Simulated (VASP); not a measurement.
Here is the system:

```xyz
3
Lattice="1.7036 -2.9507 0.0000 1.7036 2.9507 0.0000 0.0000 0.0000 6.1456" Properties=species:S:1:pos:R:3 pbc="T T T"
Ti     0.0000     0.0000     0.0000
S      1.7036     0.9836     1.4244
S      1.7036    -0.9836     4.7212
```

Computed with PBE GGA, VASP's PBE PAW potentials (set 64) (plane waves; VASP). Numerical set-up: 480 eV cut-off, 10×10×6 Γ-centred mesh, first-order Methfessel-Paxton smearing of 0.10 eV, potentials Ti_sv S.

Without a dispersion term in the relaxation, distances and binding between the weakly bound layers, chains or molecules are unreliable, and so is what depends on them.

Each relaxation starts from this cell; other phases were not tried.

The cell is relaxed at 2 GPa. What happens?

The volume per atom goes from 20.60 to 18.92 Å³ (-8.2 %), and the cell becomes a = b = 3.376 Å, c = 5.748 Å, α = β = 90.00°, γ = 120.00°, space group P-3m1.

The cell is relaxed at 15 GPa. What happens?

The volume per atom goes from 20.60 to 15.58 Å³ (-24.4 %), and the cell becomes a = b = 3.230 Å, c = 5.171 Å, α = β = 90.00°, γ = 120.00°, space group P-3m1.

Failed runs are left out, and for metals the shear rows, which the mesh's noise covers.

The compound is TiS2 in the 1T layered structure.
